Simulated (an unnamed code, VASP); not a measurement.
# Ca (Ca wire along [110], 4 atoms a period) in two plane-wave programs, part 2 of 2

Aim: how closely do two programs agree when they are given the same cell, functional and k mesh? Of the first pair: The structure shown is the start of the unnamed-code relaxation below; VASP solves that cell, so the two are compared at the walk's first step.

VASP 6.6.1 and the unnamed code.

So far: The starting structure; the unnamed code: relaxation, PBE; VASP: single point, PBE, start cell, pair 1.

### 3. VASP: single point, PBE, start cell, pair 1 (continued)

Level of this step: PBE; plane waves and PAW (Ca_sv) (VASP).

Numbers of over 12 decimals in the logs are rounded to 6 here.

Parts of OUTCAR (step 3):

```text
ion  position               nearest neighbor table
   1  0.276  0.500  0.000-
   2  0.724  0.500  0.000-
   3  0.500  0.318  0.500-
   4  0.500  0.682  0.500-

  LATTYP: Found a simple orthorhombic cell.
 ALAT       =     3.8890870000
 B/A-ratio  =     2.7484599856
 C/A-ratio  =     3.1626960261

 Subroutine GETGRP returns: Found  8 space group operations
 (whereof  8 operations were pure point group operations)

The static configuration has the point symmetry D_2h.

 Found     11 irreducible k-points:

   k-points           NKPTS =     11   k-points in BZ     NKDIM =     11   number of bands    NBANDS=     26

   dimension x,y,z NGX =    80 NGY =   70 NGZ =   28
   dimension x,y,z NGXF=   160 NGYF=  140 NGZF=   56

   ENCUT  =  400.0 eV  29.40 Ry    5.42 a.u.  20.06 17.43  6.34*2*pi/ulx,y,z

   NELECT =      40.0000    total number of electrons

 k-points in reciprocal lattice and weights: Automatic mesh
   0.00000000  0.00000000  0.00000000       0.048
   0.00000000  0.00000000  0.04761905       0.095
   0.00000000  0.00000000  0.09523810       0.095
   0.00000000  0.00000000  0.14285714       0.095
   0.00000000  0.00000000  0.19047619       0.095
   0.00000000  0.00000000  0.23809524       0.095
   0.00000000  0.00000000  0.28571429       0.095
   0.00000000  0.00000000  0.33333333       0.095
   0.00000000  0.00000000  0.38095238       0.095
   0.00000000  0.00000000  0.42857143       0.095
   0.00000000  0.00000000  0.47619048       0.095

 average (electrostatic) potential at core
       1 -52.8795       2 -52.8795       3 -52.6588       4 -52.6588

 E-fermi :  -1.0483

 k-point     1 :       0.0000    0.0000    0.0000
  band No.  band energies     occupation
    ...
     17      -4.2187      2.00000
     18      -3.0400      2.00000
     19      -2.6298      2.00000
     20      -1.9600      2.00000
     21      -1.1507      1.77151
     22      -0.7715      0.00786
     23      -0.4584      0.00002
     24      -0.4241      0.00001
     25      -0.2005      0.00000
     26      -0.1889      0.00000

 k-point     2 :       0.0000    0.0000    0.0476
  band No.  band energies     occupation
    ...
     17      -4.1930      2.00000
     18      -3.0141      2.00000
     19      -2.6039      2.00000
     20      -1.9338      2.00000
     21      -1.1393      1.72124
     22      -0.7676      0.00726
     23      -0.4512      0.00001
     24      -0.4148      0.00001
     25      -0.1931      0.00000
     26      -0.1780      0.00000

 k-point     3 :       0.0000    0.0000    0.0952
  band No.  band energies     occupation
    ...
     17      -4.1164      2.00000
     18      -2.9372      2.00000
     19      -2.5272      2.00000
     20      -1.8563      2.00000
     21      -1.1056      1.51769
     22      -0.7561      0.00577
     23      -0.4347      0.00001
     24      -0.3891      0.00000
     25      -0.1732      0.00000
     26      -0.1456      0.00000

  Total       -1.5408068     -1.0151806     -0.3650709      0.0000000      0.0000000      0.0000000
  in kB       -4.8280186     -3.1810029     -1.1439260      0.0000000      0.0000000      0.0000000
  external PRESSURE =      -3.0509825 kB  Pullay stress =       0.0000000 kB

  energy-cutoff  :      400.00
  volume of cell :      511.32
      direct lattice vectors                 reciprocal lattice vectors
    12.300000000  0.000000000  0.000000000     0.081300813  0.000000000  0.000000000
     0.000000000 10.689000000  0.000000000     0.000000000  0.093554121  0.000000000
     0.000000000  0.000000000  3.889087000     0.000000000  0.000000000  0.257129758

 POSITION                                       TOTAL-FORCE (eV/Angst)
 -----------------------------------------------------------------------------------
      3.40000      5.34450      0.00000         0.097927     -0.000000      0.000000
      8.90000      5.34450      0.00000        -0.097927     -0.000000      0.000000
      6.15000      3.39996      1.94454         0.000000      0.183533      0.000000
      6.15000      7.28904      1.94454         0.000000     -0.183533      0.000000
 -----------------------------------------------------------------------------------
    total drift:                                0.000000      0.000000     -0.000946

  FREE ENERGIE OF THE ION-ELECTRON SYSTEM (eV)
  ---------------------------------------------------
  free  energy   TOTEN  =        -4.8786060223 eV

  energy  without entropy=       -4.8280214507  energy(sigma->0) =       -4.85331374

 total charge
# of ion       s       p       d       tot
------------------------------------------
    1        2.103   5.818   0.124   8.045
    2        2.103   5.818   0.124   8.045
    3        2.099   5.820   0.134   8.053
    4        2.099   5.820   0.134   8.053
--------------------------------------------------
tot          8.404  23.276   0.516  32.196

[... 3 further parts left out ...]
```

### 4. Side by side

Known differences besides the potentials themselves: the cutoff is 420 eV in the unnamed code and 400 eV in VASP. Total energies have different zeros and are not compared.

Forces (eV/Å; atoms numbered as in POSCAR):

| atom | unnamed code x, y, z | VASP x, y, z |
| --- | --- | --- |
| Ca1 | 0.104, 0.000, 0.000 | 0.098, 0.000, 0.000 |
| Ca2 | -0.104, 0.000, 0.000 | -0.098, 0.000, 0.000 |
| Ca3 | 0.000, 0.190, 0.000 | 0.000, 0.184, 0.000 |
| Ca4 | 0.000, -0.190, 0.000 | 0.000, -0.184, 0.000 |

The forces differ by 3.5 meV/Å r.m.s., which is 4.2 % of the r.m.s. force of 0.085 eV/Å (both taken over all components).

### 5. The unnamed code: relaxation, PBE

This run makes the geometry at which the two programs are then compared. The cell compared in this pair holds 510.76 Å³, against 511.32 Å³ for the pair before.

The structure compared here is the end of the unnamed-code relaxation.

This is the run of step 2 again, met here at its other cell.

### 6. VASP: single point, PBE, cell relaxed in part, pair 2

The same cell, functional, mesh and smearing now go to VASP, with its own data sets.

The input, INCAR:

```
SYSTEM = Ca
PREC = Accurate
ENCUT = 500
EDIFF = 1E-06
NELM = 120
ISMEAR = -1
SIGMA = 0.05
LREAL = .FALSE.
ALGO = Normal
GGA = PE
NBANDS = 26
LORBIT = 11
LWAVE = .FALSE.
LCHARG = .FALSE.
ISIF = 2
LASPH = .TRUE.
GGA_COMPAT = .FALSE.
```

The input, POSCAR:

```
Ca
1.0
   12.3000000000      0.0000000000      0.0000000000
    0.0000000000     10.6890000000      0.0000000000
    0.0000000000      0.0000000000      3.8848906164
Ca
4
Direct
    0.2772270836      0.5000000000      0.0000000000
    0.7227729164      0.5000000000      0.0000000000
    0.5000000000      0.3296111323      0.5000000000
    0.5000000000      0.6703888677      0.5000000000
```

The input, KPOINTS:

```
Automatic mesh
0
Gamma
1 1 21
0 0 0
```

The projector-augmented-wave data sets are Ca_sv (PBE family, release 64).

The run is started by

```
$ mpirun -np 1 vasp_std
```

The log of the run:

```text
[... set-up lines as in an earlier step ...]
 entering main loop
       N       E                     dE             d eps       ncg     rms          rms(c)
DAV:   1     0.259708051200E+03    0.25971E+03   -0.19038E+04   828   0.113E+03
DAV:   2     0.153406087731E+02   -0.24437E+03   -0.24284E+03   662   0.320E+02
DAV:   3    -0.403035366365E+01   -0.19371E+02   -0.19154E+02   924   0.529E+01
DAV:   4    -0.663440975739E+01   -0.26041E+01   -0.25871E+01   974   0.202E+01
[...]
DAV:  17    -0.490166445472E+01   -0.17451E-04   -0.27312E-05   496   0.144E-02    0.110E-03
DAV:  18    -0.490166639393E+01   -0.19392E-05   -0.37221E-06   576   0.500E-03    0.734E-04
DAV:  19    -0.490166661699E+01   -0.22305E-06   -0.60174E-07   440   0.266E-03
   1 F= -.49016666E+01 E0= -.48753284E+01  d E =-.526765E-01
```

OUTCAR, selected parts (step 6):

```text
  Total       -0.9474432     -0.0716725      0.0056723      0.0000000      0.0000000      0.0000000
  in kB       -2.9719588     -0.2248238      0.0177931      0.0000000      0.0000000      0.0000000
  external PRESSURE =      -1.0596632 kB  Pullay stress =       0.0000000 kB

 POSITION                                       TOTAL-FORCE (eV/Angst)
 -----------------------------------------------------------------------------------
      3.40989      5.34450      0.00000        -0.005297      0.000000      0.000000
      8.89011      5.34450      0.00000         0.005297      0.000000      0.000000
      6.15000      3.52321      1.94245         0.000000     -0.001979     -0.000000
      6.15000      7.16579      1.94245         0.000000      0.001979      0.000000
 -----------------------------------------------------------------------------------
    total drift:                               -0.000000      0.000000     -0.000000

  FREE ENERGIE OF THE ION-ELECTRON SYSTEM (eV)
  ---------------------------------------------------
  free  energy   TOTEN  =        -4.9016666170 eV

  energy  without entropy=       -4.8489901312  energy(sigma->0) =       -4.87532837

[... 1 part as in an earlier step ...]

[... 2 further parts left out ...]
[key lines of the parts left out:]
E-fermi :  -1.0006
```

### 7. Comparison

What differs besides the data sets and the points named for the pairs above, as far as they apply: the cutoff is 420 eV in the unnamed code and 500 eV in VASP; the unnamed code's pressure holds a Pulay correction, VASP's none. Total energies have different zeros and are not compared.

Both answers:

| quantity | unnamed code | VASP | difference |
| --- | --- | --- | --- |
| pressure (GPa) | -0.11 | -0.11 | 0.00 |

The largest component of a force difference here is 7 meV/Å.

### 8. Results

| Item | Value |
| --- | --- |
| r.m.s. force difference (single point, PBE, start cell, pair 1) | 3.5 meV/Å |
| difference in pressure (single point, PBE, cell relaxed in part, pair 2) | 4.1e-4 GPa |

**Reading.** The r.m.s. force difference is 3.5 meV/Å (single point, PBE, start cell, pair 1), within the 12 meV/Å picked in this series as the mark of a large difference. Such differences can come from data sets, numerical settings and the points named under the comparisons, not from the functional's error against experiment.

[Lines on the potential files, build, host, timing and source positions are cut from VASP's logs without a mark.]

[Logs are printed without paths, hosts, clocks, repeated set-up lines and the standing remarks that a program may print on its own settings, such as how far it seeks lower states.]

[Hosts, paths, dates, database ids (printed as entryN), source tags and the programs' standing remarks are cut or masked in the printed files.]

[VASP runs that did not converge can be left out without a line of their own.]
